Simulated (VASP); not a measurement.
VASP runs on PtSe$_{2}$ (space group 164 structure with the cell strained away from hexagonal and one Se atom displaced) share one base input (PBE GGA, plane waves, VASP's PBE PAW potentials (set 64)) and change the settings named in each case.

INCAR:
```
SYSTEM = PtSe2
PREC = Accurate
ENCUT = 400
EDIFF = 1E-6
NELM = 100
ALGO = Normal
LREAL = .FALSE.
LASPH = .TRUE.
ISMEAR = 0
SIGMA = 0.05
GGA = PE
LMAXMIX = 6
LWAVE = .FALSE.
LCHARG = .FALSE.
ISIF = 2
```

POSCAR:
```
PtSe2
1
    1.8169020000    -3.2251260000     0.0000000000
    1.8169020000     3.2251260000     0.0000000000
    0.0000000000     0.0000000000     4.9727720000
Pt Se
1 2
Direct
  0.0000000000   0.0000000000   0.0000000000
  0.3333330000   0.6666670000   0.2550000000
  0.6876960000   0.3543620000   0.7450000000
```

**KPOINTS**
```
Automatic mesh
0
gamma
 6 6 4
0 0 0
```

POTCAR, in this order: Pt Se (PBE.64 set). Program: vasp_std.

| change | largest force (eV/Å) | −TS (eV) | electronic steps |
|---|---|---|---|
| base run | 1.211 | -0.0012 | 13 |
| NBANDS = 12 | 1.208 | -0.0009 | 14 |
| NBANDS = 13 | 1.211 | -0.0012 | 13 |
| NBANDS = 19 | 1.211 | -0.0012 | 13 |
| NBANDS = 30 | 1.211 | -0.0012 | 13 |

The compound is PtSe2 in the 1T layered structure. The cell was not relaxed at this level, atoms are displaced from their ideal sites.
